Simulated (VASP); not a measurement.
Level of theory: PBE GGA, VASP's PBE PAW potentials (set 64) (plane waves; VASP 6.6.1).

Input for VASP

### POSCAR
```
AlZn35O35
1.0
  4.9323206973  -8.5430314063   0.0000000000
  4.9323206973   8.5430314063   0.0000000000
  0.0000000000   0.0000000000  10.5847754337
Zn O Al
35 35 1
Direct
  0.2222220000   0.1111110000   0.2500000000
  0.1111110000   0.2222220000   0.0000000000
  0.2222220000   0.1111110000   0.7500000000
  0.1143990000   0.2226240000   0.4985370000
  0.2199970000   0.4370680000   0.2512460000
  0.1111110000   0.5555560000   0.0000000000
  0.2222220000   0.4444440000   0.7500000000
  0.1074810000   0.5489290000   0.5020370000
  0.2222220000   0.7777780000   0.2500000000
  0.1111110000   0.8888890000   0.0000000000
  0.2222220000   0.7777780000   0.7500000000
  0.1111110000   0.8888890000   0.5000000000
  0.5555560000   0.1111110000   0.2500000000
  0.4444440000   0.2222220000   0.0000000000
  0.5555560000   0.1111110000   0.7500000000
  0.4444440000   0.2222220000   0.5000000000
  0.5555560000   0.4444440000   0.2500000000
  0.4444440000   0.5555560000   0.0000000000
  0.5555560000   0.4444440000   0.7500000000
  0.5555560000   0.7777780000   0.2500000000
  0.4444440000   0.8888890000   0.0000000000
  0.5555560000   0.7777780000   0.7500000000
  0.4444440000   0.8888890000   0.5000000000
  0.8888890000   0.1111110000   0.2500000000
  0.7777780000   0.2222220000   0.0000000000
  0.8888890000   0.1111110000   0.7500000000
  0.7777780000   0.2222220000   0.5000000000
  0.8888890000   0.4444440000   0.2500000000
  0.7777780000   0.5555560000   0.0000000000
  0.8888890000   0.4444440000   0.7500000000
  0.7777780000   0.5555560000   0.5000000000
  0.8888890000   0.7777780000   0.2500000000
  0.7777780000   0.8888890000   0.0000000000
  0.8888890000   0.7777780000   0.7500000000
  0.7777780000   0.8888890000   0.5000000000
  0.2222220000   0.1111110000   0.4410000000
  0.1111110000   0.2222220000   0.1910000000
  0.2222220000   0.1111110000   0.9410000000
  0.1111110000   0.2222220000   0.6910000000
  0.1111110000   0.5555560000   0.1910000000
  0.2222220000   0.4444440000   0.9410000000
  0.1111110000   0.5555560000   0.6910000000
  0.2222220000   0.7777780000   0.4410000000
  0.1111110000   0.8888890000   0.1910000000
  0.2222220000   0.7777780000   0.9410000000
  0.1111110000   0.8888890000   0.6910000000
  0.5555560000   0.1111110000   0.4410000000
  0.4444440000   0.2222220000   0.1910000000
  0.5555560000   0.1111110000   0.9410000000
  0.4444440000   0.2222220000   0.6910000000
  0.5555560000   0.4444440000   0.4410000000
  0.4444440000   0.5555560000   0.1910000000
  0.5555560000   0.4444440000   0.9410000000
  0.4444440000   0.5555560000   0.6910000000
  0.5555560000   0.7777780000   0.4410000000
  0.4444440000   0.8888890000   0.1910000000
  0.5555560000   0.7777780000   0.9410000000
  0.4444440000   0.8888890000   0.6910000000
  0.8888890000   0.1111110000   0.4410000000
  0.7777780000   0.2222220000   0.1910000000
  0.8888890000   0.1111110000   0.9410000000
  0.7777780000   0.2222220000   0.6910000000
  0.8888890000   0.4444440000   0.4410000000
  0.7777780000   0.5555560000   0.1910000000
  0.8888890000   0.4444440000   0.9410000000
  0.7777780000   0.5555560000   0.6910000000
  0.8888890000   0.7777780000   0.4410000000
  0.7777780000   0.8888890000   0.1910000000
  0.8888890000   0.7777780000   0.9410000000
  0.7777780000   0.8888890000   0.6910000000
  0.4439650000   0.5499550000   0.5023940000
```

**KPOINTS**
```
Automatic mesh
0
Gamma
1 1 1
0 0 0
```

INCAR:
```
SYSTEM = AlZn35O35
PREC = Normal
ENCUT = 400
EDIFF = 1E-5
NELM = 100
ALGO = Fast
LREAL = Auto
LASPH = .TRUE.
ISMEAR = 0
SIGMA = 0.05
GGA = PE
LMAXMIX = 4
LWAVE = .FALSE.
LCHARG = .FALSE.
NELMIN = 4
ISYM = 0
NELECT = 632.0
IBRION = 2
ISIF = 2
NSW = 70
EDIFFG = -0.03
```

POTCAR, in this order: Zn O Al (PBE.64 set). Program: vasp_gam.

The run wrote:

### OSZICAR
```
...
DAV:   1    -0.319489172254E+03    0.26844E-03   -0.17668E+00   784   0.257E+00    0.225E-01
RMM:   2    -0.319492643223E+03   -0.34710E-02   -0.37355E-02   760   0.393E-01    0.137E-01
RMM:   3    -0.319492809795E+03   -0.16657E-03   -0.43962E-03   760   0.147E-01    0.745E-02
RMM:   4    -0.319492794649E+03    0.15146E-04   -0.49575E-04   766   0.527E-02    0.528E-02
RMM:   5    -0.319492779113E+03    0.15535E-04   -0.13461E-04   733   0.275E-02    0.197E-02
RMM:   6    -0.319492783891E+03   -0.47782E-05   -0.40403E-05   564   0.124E-02
  11 F= -.31949278E+03 E0= -.31949278E+03  d E =-.334440E-02
       N       E                     dE             d eps       ncg     rms          rms(c)
DAV:   1    -0.319491145242E+03    0.16339E-02   -0.11313E+00   784   0.206E+00    0.180E-01
RMM:   2    -0.319493411106E+03   -0.22659E-02   -0.24332E-02   760   0.316E-01    0.110E-01
RMM:   3    -0.319493522428E+03   -0.11132E-03   -0.28619E-03   760   0.119E-01    0.607E-02
RMM:   4    -0.319493513044E+03    0.93831E-05   -0.32245E-04   765   0.424E-02    0.433E-02
RMM:   5    -0.319493503242E+03    0.98029E-05   -0.88774E-05   701   0.222E-02
  12 F= -.31949350E+03 E0= -.31949350E+03  d E =-.406375E-02
       N       E                     dE             d eps       ncg     rms          rms(c)
DAV:   1    -0.319492400247E+03    0.11128E-02   -0.16871E+00   784   0.251E+00    0.215E-01
RMM:   2    -0.319495582322E+03   -0.31821E-02   -0.34704E-02   761   0.380E-01    0.125E-01
RMM:   3    -0.319495750955E+03   -0.16863E-03   -0.42067E-03   760   0.142E-01    0.663E-02
RMM:   4    -0.319495732129E+03    0.18826E-04   -0.44603E-04   764   0.489E-02    0.493E-02
RMM:   5    -0.319495711378E+03    0.20751E-04   -0.13447E-04   733   0.268E-02    0.166E-02
RMM:   6    -0.319495714772E+03   -0.33938E-05   -0.39722E-05   553   0.124E-02
  13 F= -.31949571E+03 E0= -.31949571E+03  d E =-.221153E-02
       N       E                     dE             d eps       ncg     rms          rms(c)
DAV:   1    -0.319494796256E+03    0.91512E-03   -0.61563E-01   784   0.152E+00    0.129E-01
RMM:   2    -0.319495988566E+03   -0.11923E-02   -0.12969E-02   762   0.231E-01    0.778E-02
RMM:   3    -0.319496049583E+03   -0.61016E-04   -0.15589E-03   760   0.866E-02    0.425E-02
RMM:   4    -0.319496041159E+03    0.84233E-05   -0.16600E-04   730   0.299E-02    0.320E-02
RMM:   5    -0.319496032907E+03    0.82517E-05   -0.52895E-05   623   0.167E-02
  14 F= -.31949603E+03 E0= -.31949603E+03  d E =-.252967E-02
       N       E                     dE             d eps       ncg     rms          rms(c)
DAV:   1    -0.319494162032E+03    0.18791E-02   -0.16444E+00   792   0.246E+00    0.204E-01
RMM:   2    -0.319497333871E+03   -0.31718E-02   -0.34425E-02   767   0.354E-01    0.104E-01
RMM:   3    -0.319497468791E+03   -0.13492E-03   -0.38690E-03   770   0.133E-01    0.617E-02
RMM:   4    -0.319497453074E+03    0.15717E-04   -0.41263E-04   762   0.463E-02    0.434E-02
RMM:   5    -0.319497437039E+03    0.16034E-04   -0.10503E-04   700   0.238E-02    0.145E-02
RMM:   6    -0.319497440049E+03   -0.30095E-05   -0.30662E-05   524   0.108E-02
  15 F= -.31949744E+03 E0= -.31949744E+03  d E =-.140714E-02
       N       E                     dE             d eps       ncg     rms          rms(c)
DAV:   1    -0.319495449483E+03    0.19876E-02   -0.92587E-01   792   0.185E+00    0.151E-01
RMM:   2    -0.319497270590E+03   -0.18211E-02   -0.19724E-02   764   0.267E-01    0.803E-02
RMM:   3    -0.319497342855E+03   -0.72265E-04   -0.21920E-03   767   0.100E-01    0.487E-02
RMM:   4    -0.319497332327E+03    0.10528E-04   -0.23833E-04   754   0.356E-02    0.349E-02
RMM:   5    -0.319497322015E+03    0.10312E-04   -0.63731E-05   658   0.184E-02    0.118E-02
RMM:   6    -0.319497323883E+03   -0.18678E-05   -0.18838E-05   469   0.839E-03
  16 F= -.31949732E+03 E0= -.31949732E+03  d E =-.129098E-02
       N       E                     dE             d eps       ncg     rms          rms(c)
DAV:   1    -0.319496962485E+03    0.35953E-03   -0.28287E-01   800   0.102E+00    0.840E-02
RMM:   2    -0.319497497364E+03   -0.53488E-03   -0.58182E-03   765   0.146E-01    0.424E-02
RMM:   3    -0.319497519979E+03   -0.22615E-04   -0.65796E-04   766   0.546E-02    0.249E-02
RMM:   4    -0.319497516576E+03    0.34034E-05   -0.66989E-05   665   0.185E-02
  17 F= -.31949752E+03 E0= -.31949752E+03  d E =-.148367E-02
       N       E                     dE             d eps       ncg     rms          rms(c)
DAV:   1    -0.319496321593E+03    0.11984E-02   -0.12053E+00   784   0.210E+00    0.155E-01
RMM:   2    -0.319498080177E+03   -0.17586E-02   -0.19200E-02   764   0.275E-01    0.926E-02
RMM:   3    -0.319498150181E+03   -0.70004E-04   -0.21843E-03   760   0.101E-01    0.535E-02
RMM:   4    -0.319498133631E+03    0.16550E-04   -0.24499E-04   760   0.365E-02    0.369E-02
RMM:   5    -0.319498122635E+03    0.10996E-04   -0.71928E-05   675   0.193E-02    0.124E-02
RMM:   6    -0.319498124580E+03   -0.19449E-05   -0.20169E-05   476   0.896E-03
  18 F= -.31949812E+03 E0= -.31949812E+03  d E =-.608004E-03
       N       E                     dE             d eps       ncg     rms          rms(c)
DAV:   1    -0.319498117357E+03    0.52782E-05   -0.18779E-02   864   0.262E-01    0.190E-02
RMM:   2    -0.319498141297E+03   -0.23941E-04   -0.26668E-04   755   0.330E-02    0.107E-02
RMM:   3    -0.319498142262E+03   -0.96479E-06   -0.31603E-05   487   0.120E-02    0.566E-03
RMM:   4    -0.319498142008E+03    0.25427E-06   -0.30329E-06   421   0.477E-03
  19 F= -.31949814E+03 E0= -.31949814E+03  d E =-.625432E-03
       N       E                     dE             d eps       ncg     rms          rms(c)
DAV:   1    -0.319497371118E+03    0.77114E-03   -0.74275E-01   792   0.166E+00    0.129E-01
RMM:   2    -0.319498533346E+03   -0.11622E-02   -0.12628E-02   766   0.226E-01    0.803E-02
RMM:   3    -0.319498581012E+03   -0.47666E-04   -0.14545E-03   766   0.841E-02    0.438E-02
RMM:   4    -0.319498571442E+03    0.95702E-05   -0.16543E-04   751   0.304E-02    0.318E-02
RMM:   5    -0.319498564382E+03    0.70595E-05   -0.47422E-05   623   0.160E-02
  20 F= -.31949856E+03 E0= -.31949856E+03  d E =-.422375E-03
       N       E                     dE             d eps       ncg     rms          rms(c)
DAV:   1    -0.319498566960E+03    0.44822E-05   -0.27902E-04   816   0.357E-02    0.538E-03
RMM:   2    -0.319498567383E+03   -0.42380E-06   -0.92245E-06   425   0.696E-03    0.469E-03
RMM:   3    -0.319498567271E+03    0.11201E-06   -0.11579E-06   421   0.307E-03    0.282E-03
RMM:   4    -0.319498567159E+03    0.11256E-06   -0.33430E-07   236   0.139E-03
  21 F= -.31949857E+03 E0= -.31949857E+03  d E =-.425151E-03
       N       E                     dE             d eps       ncg     rms          rms(c)
DAV:   1    -0.319498558232E+03    0.90391E-05   -0.80682E-03   796   0.173E-01    0.134E-02
RMM:   2    -0.319498570804E+03   -0.12571E-04   -0.13631E-04   738   0.236E-02    0.837E-03
RMM:   3    -0.319498571377E+03   -0.57367E-06   -0.16132E-05   450   0.886E-03    0.452E-03
RMM:   4    -0.319498571315E+03    0.62457E-07   -0.18701E-06   419   0.392E-03
  22 F= -.31949857E+03 E0= -.31949857E+03  d E =-.429307E-03
       N       E                     dE             d eps       ncg     rms          rms(c)
DAV:   1    -0.319498408542E+03    0.16284E-03   -0.27988E-01   768   0.102E+00    0.765E-02
RMM:   2    -0.319498806670E+03   -0.39813E-03   -0.44277E-03   760   0.139E-01    0.465E-02
RMM:   3    -0.319498824634E+03   -0.17964E-04   -0.53884E-04   760   0.517E-02    0.254E-02
RMM:   4    -0.319498821522E+03    0.31124E-05   -0.64885E-05   685   0.191E-02
  23 F= -.31949882E+03 E0= -.31949882E+03  d E =-.250207E-03
```

OUTCAR:
```
------------------------ aborting loop because EDIFF is reached ----------------------------------------
  FORCE on cell =-STRESS in cart. coord.  units (eV):
  Direction    XX          YY          ZZ          XY          YZ          ZX
  --------------------------------------------------------------------------------------
  Total      -28.5366852    -28.6571306    -32.4208822     -0.5656273     -0.2968639      0.5132278
  in kB      -51.2553441    -51.4716786    -58.2318325     -1.0159351     -0.5332036      0.9218193
  external PRESSURE =     -53.6529517 kB  Pullay stress =       0.0000000 kB
  volume of cell :      892.02
      direct lattice vectors                 reciprocal lattice vectors
     4.932320697 -8.543031406  0.000000000     0.101372159 -0.058527234  0.000000000
     4.932320697  8.543031406  0.000000000     0.101372159  0.058527234  0.000000000
     0.000000000  0.000000000 10.584775434     0.000000000  0.000000000  0.094475316
  FREE ENERGIE OF THE ION-ELECTRON SYSTEM (eV)
  ---------------------------------------------------
  free  energy   TOTEN  =      -319.4988215217 eV

  energy  without entropy=     -319.4988215217  energy(sigma->0) =     -319.49882152

 reached required accuracy - stopping structural energy minimisation
```
(Selected blocks of OUTCAR.)

### CONTCAR
```
AlZn35O35
   1.00000000000000
     4.9323206972999998   -8.5430314063000008    0.0000000000000000
     4.9323206972999998    8.5430314063000008    0.0000000000000000
     0.0000000000000000    0.0000000000000000   10.5847754337000008
  Zn              O               Al
    35    35     1
Direct
     0.2223113670879374    0.1100643574908621    0.2491236692159679
     0.1113317458868835    0.2223028747075435    0.0011365683086685
     0.2217858170696299    0.1103962253258504    0.7514576469708257
     0.1093506613558699    0.2201668770260175    0.4991133950734695
     0.2194707089964642    0.4428293978468027    0.2512487922891527
     0.1113125987135615    0.5551651325521626    0.0011376740251783
     0.2203280491011081    0.4432758617826381    0.7500553351627079
     0.1091463837191472    0.5552882851785506    0.4992556980886247
     0.2221490960155560    0.7781997661275795    0.2490728543103701
     0.1109893073900907    0.8886772492233601    0.0000554142759347
     0.2215173857400508    0.7775864334591498    0.7515430884940081
     0.1119776093777670    0.8889971212445038    0.5001965717045259
     0.5562523938210322    0.1111434815195214    0.2496833410697333
     0.4441826012903152    0.2218186520578874    0.0012549485345200
     0.5556167617007219    0.1108391679553917    0.7521885705779688
     0.4422216539909815    0.2188153741619895    0.5025258683291699
     0.5548380495266250    0.4436596104127991    0.2488237289327092
     0.4433188851131473    0.5546791859973761    0.0025904271616128
     0.5579193576285246    0.4419403670045298    0.7529894811994617
     0.5549019028204232    0.7772849639543344    0.2486713262140081
     0.4441200995491871    0.8886614102724533    0.0012538935989764
     0.5578398688289853    0.7822113742090062    0.7530184003666948
     0.4421416009047425    0.8893954606570594    0.5025360706599121
     0.8872595851011943    0.1106219874269055    0.2485292232438823
     0.7778635719129281    0.2220620752841276    0.9994586275451013
     0.8895164157306734    0.1114207172310217    0.7514584233091240
     0.7762662450520421    0.2211339543509565    0.5030234085269317
     0.8870625129787524    0.4425890494910781    0.2486474758649245
     0.7779734404096841    0.5556992750534370    0.0013942757122058
     0.8894565590993534    0.4442857266358524    0.7515795794127635
     0.7834953138209151    0.5575581517536419    0.5015713069224053
     0.8894463986483866    0.7777815393094979    0.2494881852845772
     0.7779136971112085    0.8886745837632065    0.0012836965144298
     0.8898242338590606    0.7781022778784827    0.7520529935447903
     0.7836315677341468    0.8921591317158396    0.5014894268302736
     0.2223491450739669    0.1137252992431315    0.4393701465705527
     0.1118123275492082    0.2239951110746678    0.1929084502585224
     0.2222070793905824    0.1115782720460464    0.9404544221335535
     0.1125917874001502    0.2239677665695011    0.6861116690479966
     0.1115543050923048    0.5537908718870399    0.1929327843546972
     0.2233601132501698    0.4447734358981577    0.9376108172284642
     0.1124878798295769    0.5548316241910490    0.6862259830323005
     0.2222747983985275    0.7746156013183231    0.4392976948730012
     0.1110674249978404    0.8886058486081543    0.1901032019972464
     0.2220849069130544    0.7767709173571006    0.9405688722379952
     0.1112726500003698    0.8888257712661213    0.6891068447344800
     0.5545979658911556    0.1102736863588873    0.4403251617541842
     0.4451483178798916    0.2231680991516657    0.1920250867696060
     0.5549722445712496    0.1105898047887183    0.9410193285551279
     0.4445307175964712    0.2226756564644784    0.6901431799987471
     0.5459865071807564    0.4536092381964791    0.4458652413277879
     0.4402477149746296    0.5531457344657443    0.1946921286974386
     0.5546204589476972    0.4451536099130272    0.9400345914213768
     0.4449864073004586    0.5556192154227145    0.6729571203290143
     0.5460931254714488    0.7585078384410817    0.4457267423283096
     0.4450030163219250    0.8879903937343794    0.1920304461488837
     0.5544616143455582    0.7755529185257600    0.9401023870053653
     0.4443001104092152    0.8879093595654689    0.6901887545239749
     0.8891684554509663    0.1121670757383448    0.4392568835285731
     0.7773813976373850    0.2217142707545505    0.1893684547929411
     0.8896117835855549    0.1107533824817334    0.9404263160719915
     0.7779404422641415    0.2220879202300968    0.6912880155907222
     0.8890256134088045    0.4430474817142119    0.4393641350457133
     0.7756811133842579    0.5544293384049707    0.1921940545284495
     0.8895494368310334    0.4451271560862500    0.9405590881546435
     0.7774224537011363    0.5554366579971451    0.6894008223689427
     0.8886447161245331    0.7773256105954061    0.4396958616876288
     0.7757806461169455    0.8874271555627532    0.1920824072192816
     0.8883602807599164    0.7773471147205586    0.9408800665550160
     0.7772861940071425    0.8882162509205198    0.6893243319650137
     0.4661354008548695    0.5661114102443419    0.5066631198869387
```

**OUTCAR**
```
 val. band max:        0.9338573234   @ k =   0.0000   0.0000   0.0000

 cond. band min:       2.4377300591   @ k =   0.0000   0.0000   0.0000


 Fermi energy:         1.2266520505

 k-point     1 :       0.0000    0.0000    0.0000
  band No.  band energies     occupation
      1     -17.3011      2.00000
      2     -16.9096      2.00000
      3     -16.8584      2.00000
      4     -16.7407      2.00000
      5     -16.5262      2.00000
      6     -16.4688      2.00000
      7     -16.4477      2.00000
      8     -16.4242      2.00000
      9     -16.3586      2.00000
     10     -16.3558      2.00000
     11     -16.3205      2.00000
     12     -16.3167      2.00000
     13     -16.2431      2.00000
     14     -16.2374      2.00000
     15     -16.2223      2.00000
     16     -16.2099      2.00000
     17     -16.1946      2.00000
     18     -16.1809      2.00000
     19     -16.1767      2.00000
     20     -16.1670      2.00000
     21     -16.1544      2.00000
     22     -16.1390      2.00000
     23     -16.1031      2.00000
     24     -16.0974      2.00000
     25     -16.0661      2.00000
     26     -16.0330      2.00000
     27     -16.0323      2.00000
     28     -16.0125      2.00000
     29     -15.9998      2.00000
     30     -15.9760      2.00000
     31     -15.9683      2.00000
     32     -15.9530      2.00000
     33     -15.9244      2.00000
     34     -15.9226      2.00000
     35     -15.9189      2.00000
     36      -5.3172      2.00000
     37      -5.0719      2.00000
     38      -5.0177      2.00000
     39      -4.9967      2.00000
     40      -4.9765      2.00000
     41      -4.9734      2.00000
     42      -4.9581      2.00000
     43      -4.9431      2.00000
     44      -4.9222      2.00000
     45      -4.9167      2.00000
     46      -4.8955      2.00000
     47      -4.8816      2.00000
     48      -4.8549      2.00000
     49      -4.8509      2.00000
     50      -4.8437      2.00000
     51      -4.8213      2.00000
...
```

At this cut-off the stress carries a Pulay error, which pulls relaxed volumes low. The cell is charged, with a uniform compensating background. The supercell is sampled at Γ alone, which is coarse: total energies, pressure and levels can be off, energies of defects by several tenths of an eV.

The cell is a supercell with a defect, built from ZnO (wurtzite): Al_Zn-vac_O, charge +1. The run is not spin-polarised, so no state with unpaired spins was tried.
